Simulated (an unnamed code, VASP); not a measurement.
# InTe in two plane-wave programs, part 2 of 2

Wanted: the spread between two codes on one cell, functional and k mesh. The cell is taken from a series of runs on this material, whose earlier steps may have relaxed, scaled, displaced or heated it; both programs get it as it stands.

VASP 6.6.1 and the unnamed code.

So far: Set-up; VASP: zone-centre phonons, PBE.

## (2) VASP: zone-centre phonons, PBE (continued)

Level of this step: PBE; plane waves and PAW (In_d, Te) (VASP).

Numbers of over 12 decimals in the logs are rounded to 6 here.

From OUTCAR (step 2):

```text
ion  position               nearest neighbor table
   1  0.334  0.668  0.360-   2 2.82   3 2.88   3 2.88   3 2.88
   2  0.334  0.668  0.278-   1 2.82   4 2.88   4 2.88   4 2.88
   3  0.666  0.332  0.400-   1 2.88   1 2.88   1 2.88
   4  0.666  0.332  0.238-   2 2.88   2 2.88   2 2.88

  LATTYP: Found a base centered orthorhombic cell.
 ALAT       =     4.3394069486
 B/A-ratio  =     1.7495462703
 C/A-ratio  =     7.9503970032

 Subroutine GETGRP returns: Found  4 space group operations
 (whereof  2 operations were pure point group operations)

The static configuration has the point symmetry C_1h.
 The point group associated with its full space group is C_2v.

 Found     25 irreducible k-points:

   k-points           NKPTS =     25   k-points in BZ     NKDIM =     25   number of bands    NBANDS=     25

   dimension x,y,z NGX =    32 NGY =   32 NGZ =  252
   dimension x,y,z NGXF=    64 NGYF=   64 NGZF=  504

   ENCUT  =  500.0 eV  36.75 Ry    6.06 a.u.   7.91  7.97 62.90*2*pi/ulx,y,z

   NELECT =      38.0000    total number of electrons

 k-points in reciprocal lattice and weights: Automatic mesh
   0.00000000  0.00000000  0.00000000       0.012
   0.11111111  0.00000000  0.00000000       0.049
   0.22222222  0.00000000  0.00000000       0.049
   0.33333333  0.00000000  0.00000000       0.049
   0.44444444  0.00000000  0.00000000       0.049
   0.00000000  0.11111111  0.00000000       0.025
   0.11111111  0.11111111  0.00000000       0.049
   0.22222222  0.11111111  0.00000000       0.049
   0.33333333  0.11111111  0.00000000       0.049
[...]
0.00000000  0.44444444  0.00000000       0.025
   0.11111111  0.44444444  0.00000000       0.025

 average (electrostatic) potential at core
       1-103.7913       2-103.7913       3 -96.6395       4 -96.6395

  Total        0.4365463      0.1082344      0.0172402      0.0000000      0.0000000      0.0000000
  in kB        1.2307378      0.3051409      0.0486047      0.0000000      0.0000000      0.0000000
  external PRESSURE =       0.5281611 kB  Pullay stress =       0.0000000 kB

  energy-cutoff  :      500.00
  volume of cell :      568.30
      direct lattice vectors                 reciprocal lattice vectors
     4.339406949  0.000000000  0.000000000     0.230446237  0.131717715  0.000000000
    -2.169703474  3.795996621  0.000000000     0.000000000  0.263435429  0.000000000
     0.000000000  0.000000000 34.500008000     0.000000000  0.000000000  0.028985501

 POSITION                                       TOTAL-FORCE (eV/Angst)
 -----------------------------------------------------------------------------------
      0.00000      2.53512     12.41044         0.000000      0.000204     -0.010233
      0.00000      2.53512      9.58956         0.000000      0.000204      0.010233
      2.16970      1.26087     13.80531         0.000000     -0.000204      0.012017
      2.16970      1.26087      8.19469         0.000000     -0.000204     -0.012017
 -----------------------------------------------------------------------------------
    total drift:                                0.000001     -0.000237     -0.000021

 Eigenvectors and eigenvalues of the dynamical matrix
 ----------------------------------------------------

   1 f  =    5.869556 THz    36.879507 2PiTHz  195.787306 cm-1    24.274521 meV
             X         Y         Z           dx          dy          dz
      0.000000  2.535123 12.410436     0.000000    0.006598   -0.651631
      0.000000  2.535123  9.589564     0.000000    0.006598    0.651631
      2.169703  1.260873 13.805308    -0.000000   -0.005633    0.274412
      2.169703  1.260873  8.194692    -0.000000   -0.005633   -0.274412

   2 f  =    4.634731 THz    29.120871 2PiTHz  154.597969 cm-1    19.167697 meV
             X         Y         Z           dx          dy          dz
      0.000000  2.535123 12.410436     0.000000    0.016463   -0.513361
      0.000000  2.535123  9.589564     0.000000   -0.016463   -0.513361
      2.169703  1.260873 13.805308    -0.000000   -0.014545    0.485776
      2.169703  1.260873  8.194692    -0.000000    0.014545    0.485776

   3 f  =    4.069014 THz    25.566366 2PiTHz  135.727682 cm-1    16.828080 meV
             X         Y         Z           dx          dy          dz
      0.000000  2.535123 12.410436    -0.511517    0.000000   -0.000000
      0.000000  2.535123  9.589564    -0.511517    0.000000   -0.000000
      2.169703  1.260873 13.805308     0.488212   -0.000000    0.000000
      2.169703  1.260873  8.194692     0.488212   -0.000000    0.000000

   4 f  =    4.065757 THz    25.545907 2PiTHz  135.619070 cm-1    16.814614 meV
             X         Y         Z           dx          dy          dz
      0.000000  2.535123 12.410436    -0.000000   -0.512291   -0.008726
      0.000000  2.535123  9.589564    -0.000000   -0.512291    0.008726
      2.169703  1.260873 13.805308     0.000000    0.487318    0.001601
      2.169703  1.260873  8.194692     0.000000    0.487318   -0.001601

   5 f  =    3.940354 THz    24.757972 2PiTHz  131.436049 cm-1    16.295986 meV
             X         Y         Z           dx          dy          dz
      0.000000  2.535123 12.410436     0.503076   -0.000000   -0.000000
      0.000000  2.535123  9.589564    -0.503076    0.000000   -0.000000
      2.169703  1.260873 13.805308    -0.496905    0.000000    0.000000
      2.169703  1.260873  8.194692     0.496905   -0.000000    0.000000

   6 f  =    3.931124 THz    24.699980 2PiTHz  131.128177 cm-1    16.257815 meV
             X         Y         Z           dx          dy          dz
      0.000000  2.535123 12.410436    -0.000000   -0.504121   -0.015341
      0.000000  2.535123  9.589564     0.000000    0.504121   -0.015341
      2.169703  1.260873 13.805308     0.000000    0.495358    0.015704
      2.169703  1.260873  8.194692    -0.000000   -0.495358    0.015704

   7 f  =    2.403003 THz    15.098510 2PiTHz   80.155538 cm-1     9.938016 meV
             X         Y         Z           dx          dy          dz
      0.000000  2.535123 12.410436     0.000000   -0.002604    0.274408
      0.000000  2.535123  9.589564    -0.000000   -0.002604   -0.274408
      2.169703  1.260873 13.805308     0.000000    0.000035    0.651685
      2.169703  1.260873  8.194692    -0.000000    0.000035   -0.651685

   8 f  =    0.920792 THz     5.785509 2PiTHz   30.714329 cm-1     3.808090 meV
             X         Y         Z           dx          dy          dz
      0.000000  2.535123 12.410436     0.000000    0.495436   -0.009925
      0.000000  2.535123  9.589564    -0.000000   -0.495436   -0.009925
      2.169703  1.260873 13.805308     0.000000    0.504278   -0.012180
      2.169703  1.260873  8.194692    -0.000000   -0.504278   -0.012180

   9 f  =    0.891673 THz     5.602544 2PiTHz   29.742995 cm-1     3.687660 meV
             X         Y         Z           dx          dy          dz
      0.000000  2.535123 12.410436    -0.496905    0.000000   -0.000000
      0.000000  2.535123  9.589564     0.496905    0.000000   -0.000000
      2.169703  1.260873 13.805308    -0.503076    0.000000    0.000000
      2.169703  1.260873  8.194692     0.503076    0.000000   -0.000000

  10 f/i=    0.009075 THz     0.057018 2PiTHz    0.302700 cm-1     0.037530 meV
             X         Y         Z           dx          dy          dz
      0.000000  2.535123 12.410436     0.000000   -0.487347   -0.001116
      0.000000  2.535123  9.589564     0.000000   -0.487347    0.001116
      2.169703  1.260873 13.805308     0.000000   -0.512337   -0.001450
      2.169703  1.260873  8.194692     0.000000   -0.512337    0.001450

  11 f/i=    0.012470 THz     0.078350 2PiTHz    0.415947 cm-1     0.051571 meV
             X         Y         Z           dx          dy          dz
      0.000000  2.535123 12.410436     0.488212    0.000000   -0.000000
      0.000000  2.535123  9.589564     0.488212    0.000000   -0.000000
      2.169703  1.260873 13.805308     0.511517    0.000000   -0.000000
      2.169703  1.260873  8.194692     0.511517    0.000000   -0.000000

  12 f/i=    0.021691 THz     0.136287 2PiTHz    0.723526 cm-1     0.089706 meV
             X         Y         Z           dx          dy          dz
      0.000000  2.535123 12.410436    -0.000000   -0.011596   -0.485929
      0.000000  2.535123  9.589564    -0.000000    0.011596   -0.485929
      2.169703  1.260873 13.805308    -0.000000   -0.010573   -0.513446
      2.169703  1.260873  8.194692    -0.000000    0.010573   -0.513446

 ELASTIC MODULI CONTR FROM IONIC RELAXATION (kBar)
 Direction    XX          YY          ZZ          XY          YZ          ZX
 --------------------------------------------------------------------------------
 XX         -57.0419    -23.9541    -44.0287     -0.0000     -0.0000     -0.0000
 YY         -23.9541    -56.1179    -44.1327     -0.0000      0.0000     -0.0000
 ZZ         -44.0287    -44.1327   -164.7586     -0.0000      0.0000     -0.0000
 XY          -0.0000     -0.0000     -0.0000    -15.0062     -0.0000     -0.0000
 YZ          -0.0000      0.0000      0.0000     -0.0000    -40.5163      0.0000
 ZX          -0.0000     -0.0000     -0.0000     -0.0000      0.0000    -80.9595
 --------------------------------------------------------------------------------
```

## (3) the unnamed code: zone-centre phonons, PBE

The unnamed code runs on its PAW soft_1 files.

The same cell, functional and mesh now go to the unnamed code, which takes its cutoff from its data sets.

Contents of input.yaml:

```yaml
crystal:
  lattice:
    - [4.3394069486, 0.0, 0.0]
    - [-2.1697034743, 3.7959966211, 0.0]
    - [0.0, 0.0, 34.500008]
  atoms:
    - { symbol: In, position: [0.3339206498, 0.6678412996, 0.3597226918] }
    - { symbol: In, position: [0.3339206498, 0.6678412996, 0.2779583197] }
    - { symbol: Te, position: [0.6660793502, 0.3321587004, 0.4001537758] }
    - { symbol: Te, position: [0.6660793502, 0.3321587004, 0.2375272357] }
  periodic: [true, true, false]
kpoints:
  mp_grid: { grid: [9, 9, 1] }
hamiltonian:
  xc: pbe
  pseudopotentials: { kind: paw, paw: { folder: soft_1 } }
scf:
  occupations: { method: fixed }
output:
  eigenvalues: true
phonons:
  method: dfpt
```

On the command line:

```bash
dft run input.yaml --threads 4 --pin off --max-ram 16384MiB --backend cpu --events-out ev --progress --plain --runs-dir out
```

The log of the run:

```text
Warning: crystal.symmetry: narrowed to the stabiliser of the run's FFT grids — unitary ops 4 → 2. A phonons.method: dfpt run fills in the rows of the dynamical matrix that it does not solve by its symmetry operations, which is exact only for operations that map its FFT grids onto themselves: filled in by any other, the frequencies could depend on the order in which like atoms are typed, or, by more than the grids' own error, on where the crystal sits among the grids' points. Excluded: 2 operations. The run can therefore solve more perturbations, solve them on more k-points, or both, and cost more. [rest of the remark cut]
Engine: dft, x86_64-unknown-linux-gnu
Pseudopotentials: kind: paw
Pseudopotential: In, paw, valence charge 13, recommended cutoff 420 eV (normal), soft_1/In.paw
Pseudopotential: Te, paw, valence charge 16, recommended cutoff 420 eV (normal), soft_1/Te.paw
Functional definition: PBE
  parameter kappa = 0.804
  parameter beta = 0.066725
  exchange = pbe_x(kappa = kappa, mu = beta*pi^2/3)
  correlation = pbe_c(beta = beta)
Crystal: 4 atoms, lattice volume = 568.297 Å³
Basis set: ecut = 420 eV, 11185 PW (Γ), exchange–correlation on 60×60×480 points (8 copies of the dense FFT grid, shifted against one another)
Bands: 35, of which v1, the nominal top of the filled ones, is band 29 counted from 1 (28 counted from 0)
Symmetry: 4 space group operations
k-points: 25 of 81 (irreducible under 2 space group operations, time reversal used)
Non-local potential: In, projectors of the file, l = 0: 2, l = 1: 2, l = 2: 2, l = 3: 1
Non-local potential: Te, projectors of the file, l = 0: 2, l = 1: 2, l = 2: 2, l = 3: 1
PAW form: soft (Blöchl's): semilocal exchange-correlation on the pseudo side does not see the compensation charge
PAW one-centre angular grid: In, 590 points (default); XC on 64 Gauss nodes
PAW one-centre angular grid: Te, 590 points (default); XC on 64 Gauss nodes
Initial density: superposition of atomic densities (neutral atoms: chi_scale 0, normalization atom)
Initial wavefunctions: pseudopotential atomic-orbital guess
Functional: x = pbe(κ = 0.804, μ = 0.219515), c = pbe(β = 0.066725)
iter 1 solved again at ethr=1.59e-3 eV; its pass at ethr=3.10e-3 eV (dr2=9.24e-1 eV) is discarded
SCF iter   1: F=—  HF=-25157.467705 eV  |F-HF|=—  |Δ(HF+E_count)|=         —  Δρ=1.03e-2  dr2=9.24e-1  ethr=1.59e-3  ⟨swp⟩=1.4  Hψ=4742  notcnv=0  defer=94
preconditioner: auto → Resta (q_TF=auto, 1.865 Å⁻¹)  ε∞=1.6  [insulator: Δε(μ)=1.459 eV  Ē_g=12.851 eV  n_scr=74 (ndim 8)  ℏωp=9.6 eV  f_vac=0.718  ε∞_Penn≈1.6  vacuum switching on, ρ_ref=1.2e-2 e/Å³]
SCF iter   2: F=—  HF=-25157.321684 eV  |F-HF|=—  |Δ(HF+E_count)|=   1.46e-1  Δρ=5.68e-3  dr2=2.97e-1  ethr=1.59e-3  ⟨swp⟩=4.1  Hψ=1561  notcnv=0  defer=100
SCF iter   3: F=—  HF=-25157.325840 eV  |F-HF|=—  |Δ(HF+E_count)|=   4.16e-3  Δρ=3.09e-3  dr2=2.18e-1  ethr=5.13e-4  ⟨swp⟩=4.1  Hψ=1830  notcnv=0  defer=100
SCF iter   4: F=—  HF=-25157.294042 eV  |F-HF|=—  |Δ(HF+E_count)|=   3.18e-2  Δρ=9.28e-4  dr2=4.02e-3  ethr=3.77e-4  ⟨swp⟩=3.1  Hψ=1089  notcnv=0  defer=100
SCF iter   5: F=—  HF=-25157.296442 eV  |F-HF|=—  |Δ(HF+E_count)|=   2.40e-3  Δρ=3.47e-4  dr2=8.28e-4  ethr=6.92e-6  ⟨swp⟩=3.2  Hψ=1989  notcnv=0  defer=100
SCF iter   6: F=—  HF=-25157.296376 eV  |F-HF|=—  |Δ(HF+E_count)|=   6.57e-5  Δρ=1.55e-4  dr2=9.18e-5  ethr=1.43e-6  ⟨swp⟩=2.2  Hψ=1398  notcnv=0  defer=100
SCF iter   7: F=—  HF=-25157.296436 eV  |F-HF|=—  |Δ(HF+E_count)|=   6.01e-5  Δρ=4.09e-5  dr2=1.59e-5  ethr=1.58e-7  ⟨swp⟩=3.3  Hψ=1858  notcnv=0  defer=100
SCF iter   8: F=—  HF=-25157.296435 eV  |F-HF|=—  |Δ(HF+E_count)|=   1.46e-6  Δρ=1.46e-5  dr2=1.98e-6  ethr=2.75e-8  ⟨swp⟩=2.8  Hψ=1769  notcnv=0  defer=100
SCF iter   9: F=—  HF=-25157.296528 eV  |F-HF|=—  |Δ(HF+E_count)|=   9.31e-5  Δρ=3.01e-6  dr2=5.24e-8  ethr=3.42e-9  ⟨swp⟩=3.0  Hψ=1700  notcnv=0  defer=99
SCF iter  10: F=—  HF=-25157.296528 eV  |F-HF|=—  |Δ(HF+E_count)|=   2.59e-9  Δρ=1.02e-6  dr2=6.93e-9  ethr=9.03e-11  ⟨swp⟩=2.8  Hψ=1743  notcnv=0  defer=99
SCF iter  11: F=-25157.296528 eV  HF=-25157.296528 eV  |F-HF|=7.28e-11  |Δ(HF+E_count)|=  4.04e-10  Δρ=8.30e-8  dr2=2.94e-11  ethr=1.00e-12  ⟨swp⟩=28.2  Hψ=9954  notcnv=0
SCF 1 converged in 11 iterations: F = -25157.296528 eV  dr2 = 2.94e-11
  greatest PAW one-centre occupation: 0.998 electrons in one spin orbital (limit 2), on the Te atom at site 3 (counted from 0), in its partial waves of l = 2
DFPT response loops at Γ: preconditioner auto → none (the input reference at scf.mixing.eps_inf says where Resta's filter doesn't serve); β = 0.50; Broyden in place of MSR1
SCF converged after 11 iterations
Free energy (F): -25157.296528 eV
Harris-Foulkes:  -25157.296528 eV  (|F-HF|=7.28e-11)
Internal energy: -25157.296528 eV  (E = F + TS)
E sigma→0 (E₀):  -25157.296528 eV
Fermi energy:    -5.430896 eV
--- Per-component energies (eV) ---
  E_band       = -1385.327298
  E_kinetic    = 778.491618
  E_local      = -115895.218560  (includes V_loc(G=0)·N_el)
  E_nonlocal   = 786.198313
  E_hartree    = 57336.544369
  E_xc         = -528.803030
  E_vxc        = -379.775605  (∫ρ·V_xc dr)
  E_paw        = -17761.943662  (= ΣΔE_a)
  E_vpaw       = -1348.112544  (= ΣTr[D̂ρ^β])
  E_aug_tail   = 0.000495  (compensation charges beyond the density's cutoff)
  E_ewald      = 50127.433929
  E_smearing   = -0.000000  (= −TS)
  E_closure    = -0.000000  (closes the sum)
  Σ components = -25157.296528   (vs F -25157.296528, Δ=0.00e0)
--- Band table (eV; the first three rows and the last of 25) ---
  k-point 0: bands = [... 25 lower, -5.7627, -5.7148, -5.6574, -5.4827, -3.9986, -3.1205, -1.6274 (-1.6274°), -1.5842 (-1.5842°), ... 2 higher]
  k-point 1: bands = [... 25 lower, -6.3497, -5.9194, -5.7945, -5.4346, -3.4511, -2.5996, -1.9326, -1.4206 (-1.4206°), ... 2 higher]
  k-point 2: bands = [... 25 lower, -6.9706, -6.2606, -6.0996, -5.5462, -3.1526, -2.9332, -1.3730 (-1.3729°), -1.1483 (-1.1483°), ... 2 higher]
  k-point 24: bands = [... 25 lower, -7.5728, -7.2848, -6.7831, -6.0010, -3.0573, -2.6347, -1.8878, -0.8601, ... 2 higher]
  ° read free of the cell's end (the report's vacuum.weakly_bound_levels)
--- Phonons (Γ-DFPT): 12 representative perturbations + reference, on 25 of 81 k-points (Σ response iterations 48) ---
  ASR residual: 1.514e-4 → 0.000e0 eV/Å²; symmetrization residual: 5.638e-5 eV/Å²
  The last average, over the group as it would stand without the narrowing to the FFT grids, took up to 8.253e-6 eV/Å² of the zone centre's force constants
  ASR residual per site (eV/Å²): 7.15e-5 7.77e-5 1.51e-4 1.41e-4
  Γ frequencies (cm⁻¹): 0.00 0.00 0.00 31.14 31.36 79.97 131.13 131.63 135.60 135.90 154.37 195.42
  non-analytic LO–TO correction: not included (Born effective charges unavailable; polar crystals: no LO–TO splitting at Γ)
```

Run time: 2.1 min. Hardware: 4 threads of Intel Xeon Platinum 8488C (Sapphire Rapids), shared host; peak memory 2.2 GiB.

In the SCF lines HF is the Harris–Foulkes energy and dr2 the Hartree energy of the density residual, in eV; the loop may stop once dr2 is under the threshold and the program's other checks hold. Hψ counts applications of the Hamiltonian.

## (4) Differences

Known differences besides the potentials themselves: fixed occupations in the unnamed code, narrow Gaussian smearing in VASP; the unnamed code cuts the interaction across the vacuum, VASP repeats the sheet without a dipole correction; the data sets hold 58 valence electrons in the unnamed code (on its PAW soft_1 files) and 38 in VASP; the cutoff is 420 eV in the unnamed code and 500 eV in VASP. Total energies have different zeros and are not compared.

Both answers:

```
             quantity  unnamed  VASP  difference
optical mode 1 (cm⁻¹)    31.1   29.7        +1.4
optical mode 2 (cm⁻¹)    31.4   30.7        +0.6
optical mode 3 (cm⁻¹)    80.0   80.2     -0.23 %
optical mode 4 (cm⁻¹)   131.1  131.1     +0.00 %
optical mode 5 (cm⁻¹)   131.6  131.4     +0.15 %
optical mode 6 (cm⁻¹)   135.6  135.6     -0.01 %
optical mode 7 (cm⁻¹)   135.9  135.7     +0.13 %
optical mode 8 (cm⁻¹)   154.4  154.6     -0.15 %
optical mode 9 (cm⁻¹)   195.4  195.8     -0.19 %
```

Modes are paired by rising frequency, not by their patterns, so a pair may set unlike modes beside each other; they are those without the splitting of longitudinal modes. Where the cell holds vacuum, a pressure given here is an average over it and none of the material.

## (5) Results

```
r.m.s. difference of the optical zone-centre modes, each program's sorted by frequency (zone-centre phonons, PBE) : 0.54 cm⁻¹
```

In words: The r.m.s. difference of the optical zone-centre modes, each program's sorted by frequency is 0.54 cm⁻¹ (zone-centre phonons, PBE). The data sets hold unlike numbers of valence electrons (58 in the unnamed code and 38 in VASP), so part of the differences may come from the potentials. Such differences can come from data sets, numerical settings and the points named under the comparisons, not from the functional's error against experiment.

[Lines on the potential files, build, host, timing and source positions are cut from VASP's logs without a mark.]

[Logs are printed without paths, hosts, clocks, repeated set-up lines and the standing remarks that a program may print on its own settings, such as how far it seeks lower states.]

[Hosts, paths, dates, database ids (printed as entryN), source tags and the programs' standing remarks are cut or masked in the printed files.]

[VASP runs that did not converge can be left out without a line of their own.]
